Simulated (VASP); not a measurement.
Computed with PBE GGA, VASP's PBE PAW potentials (set 64) (plane waves; VASP).

Input for VASP

File POSCAR:
```
Mg31O32
1
    8.4869590160     0.0000000000     0.0000000000
    0.0000000000     8.4869590160     0.0000000000
    0.0000000000     0.0000000000     8.4869590160
Mg O
31 32
Direct
  0.4999090230   0.9997578761   0.9999403820
  0.7484991320   0.2511290896   0.0004545277
  0.7486414436   0.9998095408   0.2514936234
  0.9998946730   0.9998880271   0.0000921282
  0.2511035581   0.2509432599   0.0003995444
  0.4997598310   0.4997579931   0.0003777648
  0.7485634097   0.7485277139   0.0001485821
  0.2510493039   0.9995032593   0.2513712199
  0.4997187787   0.2557174530   0.2566607171
  0.7431496984   0.4995932004   0.2571047635
  0.4998875401   0.9994331443   0.5001361670
  0.7435982136   0.2557481936   0.5005707562
  0.7485463364   0.9996825325   0.7489548449
  0.9996787307   0.4998769317   0.0004301722
  0.2511148623   0.7485148344   0.9999951520
  0.9997517871   0.2510770016   0.2516555797
  0.2559967178   0.4995967249   0.2565591754
  0.4998325960   0.7435344025   0.2560627024
  0.0000254225   0.9995989730   0.5001610341
  0.2561527515   0.2557290436   0.5003016376
  0.7436881420   0.7434031258   0.5001968442
  0.2512414852   0.9995754028   0.7487654912
  0.4997345772   0.2561248011   0.7438820154
  0.7435521665   0.4997492509   0.7442740373
  0.9996918210   0.7484328380   0.2513835531
  0.9998284433   0.4996725951   0.5003860405
  0.2562771010   0.7430026582   0.4999991227
  0.9998804455   0.2509783821   0.7490628311
  0.2558392199   0.4995600213   0.7442824424
  0.4997850469   0.7431021271   0.7436557033
  0.9998998988   0.7485082306   0.7487655136
  0.7494425304   0.2500418162   0.2508756864
  0.9997113365   0.4997671769   0.2481807974
  0.9999530840   0.2474121012   0.5004190683
  0.2501046545   0.2498897245   0.2506267818
  0.4996259952   0.4996502333   0.2359590075
  0.7494777276   0.7493558441   0.2505211876
  0.9998172674   0.9997222806   0.2493488775
  0.4998750204   0.2348175842   0.5003247053
  0.7643538508   0.4995690054   0.5006127955
  0.9999569517   0.7517629927   0.5000985027
  0.7494676996   0.2500341968   0.7501012030
  0.9998261327   0.4996982846   0.7526278643
  0.9997715220   0.2491116186   0.0003244697
  0.2501074014   0.7493032302   0.2503478115
  0.4998641966   0.9996537084   0.2477878846
  0.2353590899   0.4994180664   0.5003292219
  0.4999275835   0.7639238447   0.4998315192
  0.7522494206   0.9995006651   0.5002688300
  0.2501972438   0.2499156339   0.7500262977
  0.4996787658   0.4995914496   0.7649369598
  0.7494683818   0.7493533797   0.7498045707
  0.9999515651   0.9997583321   0.7509146734
  0.4998160630   0.2475503049   0.0003575467
  0.7519078630   0.4997778663   0.0004551712
  0.9998160006   0.7506386941   0.0000787773
  0.2477251775   0.9994617059   0.5000756625
  0.2502161862   0.7492337871   0.7496803528
  0.4998461677   0.9994613604   0.7522971792
  0.2474876324   0.4997538142   0.0003909815
  0.4998541897   0.7518982274   0.0001052032
  0.7506677465   0.9998829057   0.0001790081
  0.2491213954   0.9996725365   0.0000543323
```

INCAR:
```
SYSTEM = Mg31O32
PREC = Normal
ENCUT = 400
EDIFF = 1E-6
NELM = 100
ALGO = Fast
LREAL = Auto
LASPH = .TRUE.
ISMEAR = 0
SIGMA = 0.05
GGA = PE
LWAVE = .TRUE.
LCHARG = .FALSE.
NELMIN = 4
ISYM = 0
NELECT = 256.0
ISPIN = 2
NUPDOWN = 2
MAGMOM = 63*0.0317
LORBIT = 11
LHYPERFINE = .TRUE.
```

**KPOINTS**
```
Automatic mesh
0
Gamma
1 1 1
0 0 0
```

POTCAR, in this order: Mg O (PBE.64 set). Program: vasp_gam. Read from the step before: WAVECAR.

What VASP printed:

### OSZICAR
```
       N       E                     dE             d eps       ncg     rms          rms(c)
DAV:   1    -0.361491021279E+03   -0.36149E+03   -0.35813E-04   872   0.455E-02    0.588E-02
RMM:   2    -0.361490991246E+03    0.30033E-04   -0.32604E-04   755   0.282E-02    0.689E-02
RMM:   3    -0.361490981957E+03    0.92888E-05   -0.77323E-05   678   0.178E-02    0.175E-02
RMM:   4    -0.361490981353E+03    0.60447E-06   -0.22784E-05   677   0.903E-03    0.360E-03
RMM:   5    -0.361490981966E+03   -0.61306E-06   -0.20371E-06   519   0.309E-03
   1 F= -.36149098E+03 E0= -.36147170E+03  d E =-.385685E-01  mag=     2.0000
```

File OUTCAR:
```
------------------------ aborting loop because EDIFF is reached ----------------------------------------
  FORCE on cell =-STRESS in cart. coord.  units (eV):
  Direction    XX          YY          ZZ          XY          YZ          ZX
  --------------------------------------------------------------------------------------
  Total        6.8030241      6.8283136      6.8052248      0.0197456     -0.0344976      0.0288066
  in kB       17.8302025     17.8964845     17.8359704      0.0517518     -0.0904156      0.0754998
  external PRESSURE =      17.8542191 kB  Pullay stress =       0.0000000 kB
  volume of cell :      611.30
      direct lattice vectors                 reciprocal lattice vectors
     8.486959016  0.000000000  0.000000000     0.117827834  0.000000000  0.000000000
     0.000000000  8.486959016  0.000000000     0.000000000  0.117827834  0.000000000
     0.000000000  0.000000000  8.486959016     0.000000000  0.000000000  0.117827834
 POSITION                                       TOTAL-FORCE (eV/Angst)
 -----------------------------------------------------------------------------------
      4.24271      8.48490      8.48645        -0.002466     -0.000878      0.010996
      6.35248      2.13132      0.00386         0.000444     -0.004750     -0.004359
      6.35369      8.48534      2.13442        -0.004771     -0.008029     -0.000398
      8.48607      8.48601      0.00078        -0.002720     -0.005921      0.003876
      2.13111      2.12975      0.00339        -0.001358     -0.000281     -0.004439
      4.24144      4.24143      0.00321         0.001382     -0.003586     -0.000857
      6.35303      6.35272      0.00126        -0.000371     -0.003591      0.004838
      2.13065      8.48274      2.13338         0.003555      0.003168      0.001765
      4.24109      2.17026      2.17827         0.002216      0.013304      0.001961
      6.30708      4.24003      2.18204         0.007966      0.004754     -0.014850
      4.24253      8.48215      4.24464         0.000845      0.005925     -0.001837
      6.31089      2.17052      4.24832        -0.005419      0.009971     -0.005706
      6.35288      8.48426      6.35635         0.001407     -0.000077      0.000560
      8.48423      4.24244      0.00365         0.004567     -0.005735     -0.004149
      2.13120      6.35261      8.48692        -0.002968     -0.004705      0.009209
      8.48485      2.13088      2.13579         0.002138     -0.004415     -0.002059
      2.17263      4.24006      2.17741         0.008306      0.000889      0.003695
      4.24206      6.31035      2.17319        -0.002195     -0.009622      0.021334
      0.00022      8.48356      4.24485        -0.005004      0.002835      0.000698
      2.17396      2.17036      4.24604         0.005604      0.010268      0.001662
      6.31165      6.30923      4.24515        -0.011060     -0.008036      0.000563
      2.13228      8.48336      6.35474        -0.003903      0.000079      0.005377
      4.24123      2.17372      6.31330         0.002348     -0.001900     -0.001165
      6.31050      4.24135      6.31662        -0.006634     -0.008340     -0.013255
      8.48434      6.35192      2.13348         0.005974     -0.002596      0.001861
      8.48550      4.24070      4.24676         0.002762     -0.001920     -0.005750
      2.17501      6.30583      4.24347         0.001618      0.005588      0.003725
      8.48594      2.13004      6.35727        -0.002651     -0.001550      0.001317
      2.17130      4.23975      6.31669         0.013284     -0.001393     -0.014796
      4.24166      6.30668      6.31138         0.001499      0.002957      0.000526
      8.48611      6.35256      6.35474        -0.002366     -0.004195      0.007471
      6.36049      2.12209      2.12917         0.003403     -0.002781     -0.009492
      8.48451      4.24150      2.10630         0.001729     -0.005404      0.006358
      8.48656      2.09978      4.24704        -0.005641      0.008018     -0.006409
      2.12263      2.12080      2.12706        -0.002367      0.000338     -0.003353
      4.24031      4.24051      2.00257         0.006747     -0.002246     -0.012484
      6.36079      6.35975      2.12616         0.003599      0.002301     -0.001925
      8.48541      8.48460      2.11621         0.000545     -0.000820      0.004470
      4.24242      1.99289      4.24624        -0.001633      0.010451     -0.002598
      6.48704      4.23982      4.24868        -0.000105      0.004077     -0.009719
      8.48659      6.38018      4.24432        -0.003659     -0.002491      0.005481
      6.36070      2.12203      6.36608         0.002049     -0.003444     -0.004099
      8.48548      4.24092      6.38752         0.000659      0.002104     -0.012415
      8.48502      2.11420      0.00275         0.002158     -0.006973      0.002439
      2.12265      6.35931      2.12469        -0.001366      0.002664      0.003273
      4.24233      8.48402      2.10297         0.000024     -0.000748      0.015771
      1.99748      4.23854      4.24627        -0.005040      0.006544     -0.000720
      4.24286      6.48339      4.24205        -0.002008      0.010440      0.015534
      6.38431      8.48272      4.24576        -0.016313      0.006135     -0.001984
      2.12341      2.12102      6.36544        -0.003508      0.000645     -0.001883
      4.24075      4.24001      6.49199         0.005584      0.005012     -0.006597
      6.36071      6.35973      6.36356         0.005735      0.001576      0.007452
      8.48655      8.48491      6.37298        -0.003499     -0.006650      0.000861
      4.24192      2.10095      0.00303        -0.001468      0.004794     -0.002943
      6.38141      4.24159      0.00386        -0.004453     -0.000469     -0.004919
      8.48540      6.37064      0.00067        -0.002492     -0.005938      0.003116
      2.10243      8.48239      4.24412         0.005452      0.003488      0.003895
      2.12357      6.35872      6.36251        -0.004185      0.003648      0.008173
      4.24217      8.48239      6.38472         0.001752      0.006043     -0.006484
      2.10042      4.24139      0.00332         0.012258     -0.003660     -0.004715
      4.24224      6.38133      0.00089        -0.000750     -0.006716      0.002156
      6.37089      8.48597      0.00152        -0.003136     -0.008743      0.001396
      2.11428      8.48418      0.00046        -0.002096      0.000589      0.004550
 -----------------------------------------------------------------------------------
    total drift:                               -0.005391     -0.006512      0.005035
  FREE ENERGIE OF THE ION-ELECTRON SYSTEM (eV)
  ---------------------------------------------------
  free  energy   TOTEN  =      -361.4909819658 eV

  energy  without entropy=     -361.4524134887  energy(sigma->0) =     -361.47169773

 total charge

# of ion       s       p       d       tot
------------------------------------------
    1        0.154   0.177   0.078   0.409
    2        0.153   0.173   0.075   0.401
    3        0.153   0.173   0.075   0.401
    4        0.154   0.176   0.077   0.407
    5        0.153   0.173   0.075   0.401
    6        0.163   0.192   0.087   0.441
    7        0.153   0.173   0.075   0.401
    8        0.153   0.173   0.075   0.401
    9        0.152   0.173   0.075   0.401
   10        0.153   0.173   0.075   0.401
   11        0.163   0.192   0.087   0.441
   12        0.153   0.173   0.075   0.401
   13        0.153   0.173   0.075   0.401
   14        0.154   0.177   0.078   0.409
   15        0.153   0.173   0.075   0.401
   16        0.153   0.173   0.075   0.401
   17        0.153   0.173   0.075   0.401
   18        0.153   0.173   0.075   0.401
   19        0.154   0.177   0.078   0.409
   20        0.153   0.173   0.075   0.401
   21        0.153   0.173   0.075   0.401
...
```
(Selected blocks of OUTCAR.)

At this cut-off the stress carries a Pulay error, which pulls relaxed volumes low. The cell is charged, with a uniform compensating background.  The supercell is sampled at Γ alone, which is coarse: total energies, pressure and levels can be off, energies of defects by several tenths of an eV.

The cell is a supercell with a defect, built from MgO (rock salt): vac_Mg, charge -2. NUPDOWN = 2 holds it in a triplet, which is an excited state with one electron lifted across the gap. The ground state of this doubly negative vacancy is a closed-shell singlet, so the energy and forces here aren't those of the ground state.
